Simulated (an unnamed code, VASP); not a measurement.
# Cross-check of TiRe (Re-Ti stack, (100) layers) between VASP and the unnamed code, part 2 of 2

One calculation is typed for both programs; each brings its own data sets. How far apart do they land? The cell is taken from a series of runs on this material, whose earlier steps may have relaxed, scaled, displaced or heated it; both programs get it as it stands.

VASP 6.6.1 and the unnamed code.

So far: Starting point; the unnamed code: zone-centre phonons, PBEsol.

**3. VASP: zone-centre phonons, PBEsol**

Level of this step: PBEsol; plane waves and PAW (Re, Ti_sv) (VASP).

The same cell, functional, mesh and smearing now go to VASP, with its own data sets.

Lines of VASP's logs that name or quote its potential files are left out.

File INCAR:

```
SYSTEM = TiRe
PREC = Accurate
ENCUT = 600
EDIFF = 1E-08
NELM = 120
ISMEAR = 1
SIGMA = 0.2
LREAL = .FALSE.
ALGO = Normal
GGA = PS
NBANDS = 15
LASPH = .TRUE.
LORBIT = 11
LWAVE = .FALSE.
LCHARG = .FALSE.
ISIF = 2
IBRION = 8
GGA_COMPAT = .FALSE.
NELMDL = -8
KPAR = 2
```

File POSCAR:

```
TiRe
1.0
    2.5294780934      0.0000000000      0.0000000000
    0.0000000000      2.5294780934      0.0000000000
    0.0000000000      0.0000000000     27.9332573082
Re Ti
1 1
Direct
    0.0000000000      0.0000000000      0.1951186408
    0.5000000000      0.5000000000      0.2726617493
```

File KPOINTS:

```
Automatic mesh
0
Gamma
6 6 1
0 0 0
```

The projector-augmented-wave data sets are Re and Ti_sv (PBE family, release 64).

Run with:

```console
mpirun -np 2 vasp_std
```

Numbers of over 12 decimals in the logs are rounded to 6 here.

Output:

```text
[banner, memory and clock lines left out]
running    2 mpi-ranks, on    1 nodes
 distrk:  each k-point on    1 cores,    2 groups
 distr:  one band on    1 cores,    1 groups

 POSCAR found type information on POSCAR ReTi
 POSCAR found :  2 types and       2 ions
|                                                                             |
|               ----> ADVICE to this user running VASP <----                  |
|                                                                             |
|     You enforced a specific xc type in the INCAR file but a different       |
|     [... a line on the potential file left out ...]
|     I HOPE YOU KNOW WHAT YOU ARE DOING!                                     |
|                                                                             |

 LDA part: xc-table for (Slater+PW92), standard interpolation
 POSCAR, INCAR and KPOINTS ok, starting setup
 FFT: planning ... GRIDC
 FFT: planning ... GRID_SOFT
 FFT: planning ... GRID
 WAVECAR not read
 entering main loop
       N       E                     dE             d eps       ncg     rms          rms(c)
DAV:   1     0.123556493639E+03    0.12356E+03   -0.96018E+03   474   0.112E+03
DAV:   2    -0.709697818137E+01   -0.13065E+03   -0.12610E+03   512   0.316E+02
DAV:   3    -0.194619850577E+02   -0.12365E+02   -0.12189E+02   558   0.832E+01
DAV:   4    -0.209198354647E+02   -0.14579E+01   -0.14486E+01   357   0.257E+01
DAV:   5    -0.212728439459E+02   -0.35301E+00   -0.35286E+00   542   0.150E+01
DAV:   6    -0.212939553289E+02   -0.21111E-01   -0.21110E-01   358   0.255E+00
DAV:   7    -0.212949582607E+02   -0.10029E-02   -0.10030E-02   570   0.122E+00
DAV:   8    -0.212949885191E+02   -0.30258E-04   -0.30279E-04   372   0.120E-01    0.291E+01
DAV:   9    -0.198431040101E+02    0.14519E+01   -0.70820E+00   531   0.364E+01    0.993E+00
DAV:  10    -0.284526464324E+02   -0.86095E+01   -0.60233E+01   585   0.617E+01    0.217E+01
DAV:  11    -0.194826949746E+02    0.89700E+01   -0.40714E+01   569   0.563E+01    0.442E+00
DAV:  12    -0.193118349652E+02    0.17086E+00   -0.24788E+00   533   0.147E+01    0.855E-01
DAV:  13    -0.193090537211E+02    0.27812E-02   -0.51767E-02   458   0.272E+00    0.551E-01
DAV:  14    -0.193069948946E+02    0.20588E-02   -0.75482E-03   485   0.660E-01    0.331E-01
[...]
DAV:  27    -0.193066740339E+02   -0.13312E-05   -0.68045E-08   329   0.147E-03    0.670E-04
DAV:  28    -0.193066747701E+02   -0.73613E-06   -0.28829E-08   301   0.206E-03    0.266E-04
DAV:  29    -0.193066749650E+02   -0.19493E-06   -0.12780E-08   278   0.693E-04    0.972E-05
DAV:  30    -0.193066749939E+02   -0.28901E-07   -0.72180E-10   234   0.683E-04    0.661E-05
DAV:  31    -0.193066750669E+02   -0.73036E-07   -0.17235E-09   241   0.401E-04    0.936E-05
DAV:  32    -0.193066750921E+02   -0.25146E-07   -0.47184E-10   206   0.371E-04    0.278E-05
DAV:  33    -0.193066751053E+02   -0.13244E-07   -0.34550E-10   199   0.337E-04    0.662E-05
DAV:  34    -0.193066751146E+02   -0.92953E-08   -0.42979E-10   213   0.293E-04
   1 F= -.19306675E+02 E0= -.19305525E+02  d E =-.344920E-02
 Linear response reoptimize wavefunctions to high precision
DAV:   1    -0.193066751153E+02   -0.67848E-09   -0.34139E-10   321   0.274E-04
DAV:   2    -0.193066751153E+02   -0.18190E-11   -0.39397E-11   220   0.180E-04
 Linear response DOF=           4
 Linear response progress:
  Degree of freedom:   1/  4
       N       E                     dE             d eps       ncg     rms          rms(c)
RMM:   1    -0.791697722669E-01   -0.79170E-01   -0.47239E+00   489   0.127E+02
RMM:   2    -0.145280311224E+00   -0.66111E-01   -0.76018E-02  1085   0.159E+00    0.131E-01
RMM:   3    -0.144695897305E+00    0.58441E-03   -0.41403E-03  1228   0.336E-01    0.903E-02
RMM:   4    -0.144216667154E+00    0.47923E-03   -0.76522E-04  1190   0.181E-01    0.218E-02
RMM:   5    -0.144270716760E+00   -0.54050E-04   -0.24812E-04  1186   0.116E-01    0.570E-02
RMM:   6    -0.144231667302E+00    0.39049E-04   -0.10801E-04  1142   0.856E-02    0.743E-03
RMM:   7    -0.144243910469E+00   -0.12243E-04   -0.71269E-05  1313   0.358E-02    0.365E-03
RMM:   8    -0.144244462678E+00   -0.55221E-06   -0.35970E-05  1322   0.235E-02    0.173E-03
RMM:   9    -0.144244009930E+00    0.45275E-06   -0.24854E-05  1300   0.175E-02    0.101E-03
RMM:  10    -0.144242787778E+00    0.12222E-05   -0.16574E-05  1335   0.135E-02    0.785E-04
RMM:  11    -0.144240992912E+00    0.17949E-05   -0.11260E-05  1313   0.111E-02    0.157E-04
RMM:  12    -0.144242215993E+00   -0.12231E-05   -0.84017E-06  1311   0.889E-03    0.272E-04
RMM:  13    -0.144242640189E+00   -0.42420E-06   -0.55289E-06  1354   0.726E-03    0.302E-04
RMM:  14    -0.144242961343E+00   -0.32115E-06   -0.42877E-06  1328   0.599E-03    0.462E-04
RMM:  15    -0.144243233157E+00   -0.27181E-06   -0.27413E-06  1316   0.501E-03    0.484E-04
RMM:  16    -0.144243301491E+00   -0.68334E-07   -0.22591E-06  1326   0.418E-03    0.533E-04
RMM:  17    -0.144243331675E+00   -0.30184E-07   -0.14036E-06  1323   0.352E-03    0.520E-04
 first order change of Fermi-energy   0.32167E-03
 force on displaced ion       1 direction 1 :  -0.026   0.000   0.007
 Linear response progress:
  Degree of freedom:   2/  4
       N       E                     dE             d eps       ncg     rms          rms(c)
RMM:   1    -0.151978114186E+00   -0.15198E+00   -0.73544E+00   312   0.173E+02
RMM:   2    -0.228854817181E+00   -0.76877E-01   -0.81457E-02   688   0.180E+00    0.245E-01
RMM:   3    -0.230504500536E+00   -0.16497E-02   -0.70520E-03   719   0.640E-01    0.329E-01
RMM:   4    -0.229354761097E+00    0.11497E-02   -0.24149E-03   678   0.641E-01    0.216E-01
RMM:   5    -0.229101154051E+00    0.25361E-03   -0.89748E-04   731   0.218E-01    0.108E-01
RMM:   6    -0.229225604763E+00   -0.12445E-03   -0.39281E-04   775   0.103E-01    0.913E-02
RMM:   7    -0.229057380798E+00    0.16822E-03   -0.18537E-04   725   0.118E-01    0.468E-03
RMM:   8    -0.229047460529E+00    0.99203E-05   -0.11620E-04   804   0.465E-02    0.403E-03
RMM:   9    -0.229055356292E+00   -0.78958E-05   -0.56182E-05   822   0.294E-02    0.513E-03
RMM:  10    -0.229054117900E+00    0.12384E-05   -0.39292E-05   779   0.231E-02    0.542E-03
RMM:  11    -0.229051392598E+00    0.27253E-05   -0.22852E-05   799   0.185E-02    0.531E-03
RMM:  12    -0.229048613505E+00    0.27791E-05   -0.18337E-05   769   0.150E-02    0.516E-03
 first order change of Fermi-energy  -0.65532E-01
 force on displaced ion       1 direction 3 :  -0.000  -0.000  -6.263
 Linear response progress:
  Degree of freedom:   3/  4
       N       E                     dE             d eps       ncg     rms          rms(c)
RMM:   1    -0.463989021083E+00   -0.46399E+00    0.41610E+01   519   0.159E+02
RMM:   2    -0.442774540687E+00    0.21214E-01   -0.59976E-01   982   0.816E+00    0.280E-01
RMM:   3    -0.442841077820E+00   -0.66537E-04   -0.37393E-02  1061   0.201E+00    0.124E-01
RMM:   4    -0.442517748567E+00    0.32333E-03   -0.70208E-03  1155   0.665E-01    0.357E-02
RMM:   5    -0.442895069984E+00   -0.37732E-03   -0.31435E-03  1148   0.367E-01    0.411E-02
RMM:   6    -0.443136125670E+00   -0.24106E-03   -0.18830E-03  1143   0.244E-01    0.142E-02
RMM:   7    -0.443794408125E+00   -0.65828E-03   -0.13608E-03  1205   0.170E-01    0.470E-03
RMM:   8    -0.443976762819E+00   -0.18235E-03   -0.88257E-04  1257   0.125E-01    0.466E-03
RMM:   9    -0.444126552017E+00   -0.14979E-03   -0.73409E-04  1274   0.966E-02    0.379E-03
RMM:  10    -0.444222688118E+00   -0.96136E-04   -0.49702E-04  1271   0.773E-02    0.291E-03
RMM:  11    -0.444457947213E+00   -0.23526E-03   -0.47220E-04  1206   0.657E-02    0.230E-03
RMM:  12    -0.444388652426E+00    0.69295E-04   -0.32450E-04  1232   0.525E-02    0.133E-03
RMM:  13    -0.444419455908E+00   -0.30803E-04   -0.34079E-04  1278   0.429E-02    0.174E-03
RMM:  14    -0.444411364625E+00    0.80913E-05   -0.23376E-04  1248   0.364E-02    0.275E-03
[...]
RMM:  27    -0.444638776991E+00   -0.85101E-06   -0.76612E-05  1230   0.768E-03    0.610E-04
RMM:  28    -0.444645891638E+00   -0.71146E-05   -0.40886E-05  1232   0.715E-03    0.457E-04
RMM:  29    -0.444650987151E+00   -0.50955E-05   -0.61704E-05  1279   0.637E-03    0.526E-04
RMM:  30    -0.444648152808E+00    0.28343E-05   -0.30815E-05  1236   0.581E-03    0.670E-04
RMM:  31    -0.444655678822E+00   -0.75260E-05   -0.48564E-05  1250   0.540E-03    0.632E-04
RMM:  32    -0.444656764909E+00   -0.10861E-05   -0.22670E-05  1259   0.485E-03    0.649E-04
RMM:  33    -0.444658190565E+00   -0.14257E-05   -0.37146E-05  1240   0.443E-03    0.766E-04
RMM:  34    -0.444660531346E+00   -0.23408E-05   -0.17000E-05  1265   0.409E-03    0.739E-04
 first order change of Fermi-energy  -0.18210E-02
 force on displaced ion       2 direction 1 :  -0.182   0.000   0.011
 Linear response progress:
  Degree of freedom:   4/  4
       N       E                     dE             d eps       ncg     rms          rms(c)
RMM:   1    -0.963792546531E+00   -0.96379E+00    0.19363E+01   341   0.155E+02
RMM:   2    -0.924166113950E+00    0.39626E-01   -0.76625E-01   631   0.841E+00    0.365E-01
RMM:   3    -0.932268850604E+00   -0.81027E-02   -0.42360E-02   634   0.232E+00    0.486E-01
RMM:   4    -0.929811351467E+00    0.24575E-02   -0.11444E-02   591   0.113E+00    0.172E-01
RMM:   5    -0.932152243589E+00   -0.23409E-02   -0.66682E-03   632   0.649E-01    0.127E-01
RMM:   6    -0.932267819516E+00   -0.11558E-03   -0.35722E-03   607   0.446E-01    0.131E-02
RMM:   7    -0.932869084840E+00   -0.60127E-03   -0.26408E-03   721   0.281E-01    0.130E-02
RMM:   8    -0.933374686651E+00   -0.50560E-03   -0.17403E-03   723   0.207E-01    0.117E-02
RMM:   9    -0.933942412918E+00   -0.56773E-03   -0.12731E-03   731   0.164E-01    0.719E-03
RMM:  10    -0.934398047307E+00   -0.45563E-03   -0.86792E-04   745   0.133E-01    0.276E-03
RMM:  11    -0.934503048416E+00   -0.10500E-03   -0.73137E-04   776   0.105E-01    0.366E-03
RMM:  12    -0.934563281442E+00   -0.60233E-04   -0.50509E-04   762   0.859E-02    0.526E-03
RMM:  13    -0.934497283582E+00    0.65998E-04   -0.41554E-04   699   0.748E-02    0.100E-02
RMM:  14    -0.934793205527E+00   -0.29592E-03   -0.32554E-04   767   0.685E-02    0.420E-03
[...]
RMM:  24    -0.935203807106E+00   -0.39177E-05   -0.29856E-05   761   0.142E-02    0.115E-03
RMM:  25    -0.935214635750E+00   -0.10829E-04   -0.22762E-05   751   0.127E-02    0.120E-03
RMM:  26    -0.935220822294E+00   -0.61865E-05   -0.19355E-05   754   0.111E-02    0.133E-03
RMM:  27    -0.935205244628E+00    0.15578E-04   -0.14621E-05   809   0.102E-02    0.200E-03
RMM:  28    -0.935204767866E+00    0.47676E-06   -0.12377E-05   773   0.861E-03    0.222E-03
RMM:  29    -0.935205142597E+00   -0.37473E-06   -0.96305E-06   762   0.761E-03    0.241E-03
RMM:  30    -0.935208509312E+00   -0.33667E-05   -0.82993E-06   701   0.679E-03    0.250E-03
RMM:  31    -0.935209529685E+00   -0.10204E-05   -0.62571E-06   716   0.601E-03    0.261E-03
 first order change of Fermi-energy   0.26617E-01
 force on displaced ion       2 direction 3 :   0.000   0.000  -6.725
 Linear response finished
```

OUTCAR, selected parts (step 3):

```text
ion  position               nearest neighbor table
   1  0.000  0.000  0.195-   2 2.81   2 2.81   2 2.81   2 2.81
   2  0.500  0.500  0.273-   1 2.81   1 2.81   1 2.81   1 2.81

  LATTYP: Found a simple tetragonal cell.
 ALAT       =     2.5294780934
 C/A-ratio  =    11.0430912136

 Subroutine GETGRP returns: Found  8 space group operations
 (whereof  8 operations were pure point group operations)

The static configuration has the point symmetry C_4v.

 Found     10 irreducible k-points:

   k-points           NKPTS =     10   k-points in BZ     NKDIM =     10   number of bands    NBANDS=     15

   dimension x,y,z NGX =    20 NGY =   20 NGZ =  224
   dimension x,y,z NGXF=    40 NGYF=   40 NGZF=  448

   ENCUT  =  600.0 eV  44.10 Ry    6.64 a.u.   5.05  5.05 55.79*2*pi/ulx,y,z

   NELECT =      19.0000    total number of electrons

 k-points in reciprocal lattice and weights: Automatic mesh
   0.00000000  0.00000000  0.00000000       0.028
   0.16666667  0.00000000  0.00000000       0.111
   0.33333333  0.00000000  0.00000000       0.111
   0.50000000  0.00000000  0.00000000       0.056
   0.16666667  0.16666667  0.00000000       0.111
   0.33333333  0.16666667  0.00000000       0.222
   0.50000000  0.16666667  0.00000000       0.111
   0.33333333  0.33333333  0.00000000       0.111
   0.50000000  0.33333333  0.00000000       0.111
   0.50000000  0.50000000  0.00000000       0.028

 average (electrostatic) potential at core
       1 -49.6008       2 -82.7634

  Total       -0.1337831     -0.1337831     -0.3718036      0.0000000     -0.0000000      0.0000000
  in kB       -1.1993015     -1.1993015     -3.3330417      0.0000000     -0.0000000      0.0000000
  external PRESSURE =      -1.9105482 kB  Pullay stress =       0.0000000 kB

  energy-cutoff  :      600.00
  volume of cell :      178.72
      direct lattice vectors                 reciprocal lattice vectors
     2.529478093  0.000000000  0.000000000     0.395338470  0.000000000  0.000000000
     0.000000000  2.529478093  0.000000000     0.000000000  0.395338470  0.000000000
     0.000000000  0.000000000 27.933257308     0.000000000  0.000000000  0.035799620

 POSITION                                       TOTAL-FORCE (eV/Angst)
 -----------------------------------------------------------------------------------
      0.00000      0.00000      5.45030         0.000000      0.000000      0.167144
      1.26474      1.26474      7.61633         0.000000     -0.000000     -0.167144
 -----------------------------------------------------------------------------------
    total drift:                               -0.000000      0.000000      0.000037

 Eigenvectors and eigenvalues of the dynamical matrix
 ----------------------------------------------------

   1 f  =    6.523632 THz    40.989189 2PiTHz  217.604942 cm-1    26.979562 meV
             X         Y         Z           dx          dy          dz
      0.000000  0.000000  5.450299    -0.000000    0.000000   -0.439678
      1.264739  1.264739  7.616331     0.000000   -0.000000    0.898155

   2 f  =    1.000538 THz     6.286566 2PiTHz   33.374355 cm-1     4.137891 meV
             X         Y         Z           dx          dy          dz
      0.000000  0.000000  5.450299    -0.013022    0.266829   -0.000000
      1.264739  1.264739  7.616331     0.046974   -0.962510   -0.000000

   3 f  =    1.000538 THz     6.286566 2PiTHz   33.374355 cm-1     4.137891 meV
             X         Y         Z           dx          dy          dz
      0.000000  0.000000  5.450299     0.266829    0.013022   -0.000000
      1.264739  1.264739  7.616331    -0.962510   -0.046974   -0.000000

   4 f/i=    0.091712 THz     0.576245 2PiTHz    3.059192 cm-1     0.379291 meV
             X         Y         Z           dx          dy          dz
      0.000000  0.000000  5.450299    -0.000000    0.000000    0.898155
      1.264739  1.264739  7.616331     0.000000    0.000000    0.439678

   5 f/i=    0.201639 THz     1.266937 2PiTHz    6.725963 cm-1     0.833913 meV
             X         Y         Z           dx          dy          dz
      0.000000  0.000000  5.450299     0.096670    0.958795   -0.000000
      1.264739  1.264739  7.616331     0.026799    0.265799   -0.000000

   6 f/i=    0.201639 THz     1.266937 2PiTHz    6.725963 cm-1     0.833913 meV
             X         Y         Z           dx          dy          dz
      0.000000  0.000000  5.450299    -0.958795    0.096670   -0.000000
      1.264739  1.264739  7.616331    -0.265799    0.026799   -0.000000

 ELASTIC MODULI CONTR FROM IONIC RELAXATION (kBar)
 Direction    XX          YY          ZZ          XY          YZ          ZX
 --------------------------------------------------------------------------------
 XX        -120.9421   -120.9421   -182.7751      0.0000     -0.0000     -0.0000
 YY        -120.9421   -120.9421   -182.7751      0.0000     -0.0000     -0.0000
 ZZ        -182.7751   -182.7751   -276.2209      0.0000     -0.0000     -0.0000
 XY           0.0000      0.0000      0.0000      0.0000      0.0000      0.0000
 YZ          -0.0000     -0.0000     -0.0000      0.0000    -66.6608     -0.0000
 ZX          -0.0000     -0.0000     -0.0000      0.0000     -0.0000    -17.4243
 --------------------------------------------------------------------------------
```

This run has no spin polarisation. Its electron count is odd, so without a moment it is a metal by construction. Energies printed during the response cycles are not total energies of the cell. The data set Re keeps the semicore shell frozen, which is cheaper and a little less accurate.

**4. Differences**

Known differences besides the potentials themselves: the unnamed code cuts the interaction across the vacuum, VASP repeats the sheet without a dipole correction; VASP's run holds the zone centre alone; the data sets hold 27 valence electrons in the unnamed code (on its PAW soft_1 files) and 19 in VASP; the cutoff is 420 eV in the unnamed code and 600 eV in VASP; the unnamed code makes its cores anew for this functional, VASP keeps those of its PBE data sets. Total energies have different zeros and are not compared.

Compared:

```csv
quantity,unnamed code,VASP,difference
"optical mode 1 to 2 (imaginary, printed as negative) (cm⁻¹)",-17.7,33.4,-51.1
optical mode 3 (cm⁻¹),214.6,217.6,-1.40 %
```

Modes are paired by rising frequency, not by their patterns, so a pair may set unlike modes beside each other; they are those without the splitting of longitudinal modes. Where the cell holds vacuum, a pressure given here is an average over it and none of the material.

**5. What the set-up changes**

Further runs change the set-up of one program: the unnamed code's method, potentials or start, or VASP's data sets, cutoff or form of LDA. The table gives the unnamed code less VASP for each quantity, since a change that brings one quantity closer may part another.

```csv
run,"optical mode 1 to 2 (imaginary, printed as negative) (cm⁻¹)",optical mode 3 (%)
as above,-51,-1.4
VASP with the data sets Re_sv_GW and Ti_sv and a cutoff of 500 eV,-1.3,0.42
```

**6. Outcome**

* r.m.s. difference of the optical zone-centre modes, each program's sorted by frequency (zone-centre phonons, PBEsol): 42 cm⁻¹
* difference in optical mode 3 (zone-centre phonons, PBEsol): -1.4 %

What this shows: The r.m.s. difference of the optical zone-centre modes, each program's sorted by frequency is 42 cm⁻¹ (zone-centre phonons, PBEsol). The data sets hold unlike numbers of valence electrons (27 in the unnamed code and 19 in VASP), so part of the differences may come from the potentials. Among the rows given in per cent, the largest difference of the zone-centre phonons, PBEsol pair is in optical mode 3, -1.4 %. Zone-centre phonons, PBEsol, VASP with the data sets Re_sv_GW and Ti_sv and a cutoff of 500 eV: the difference in optical mode 1 to 2 (imaginary, printed as negative) goes from -51 to -1.3 cm⁻¹; the difference in optical mode 3 goes from -1.4 to 0.42 %. How closely two codes agree says nothing of how well the functional describes the real material.

[Lines on the potential files, build, host, timing and source positions are cut from VASP's logs without a mark.]

[Logs are printed without paths, hosts, clocks, repeated set-up lines and the standing remarks that a program may print on its own settings, such as how far it seeks lower states.]

[Hosts, paths, dates, database ids (printed as entryN), source tags and the programs' standing remarks are cut or masked in the printed files.]

[VASP runs that did not converge can be left out without a line of their own.]
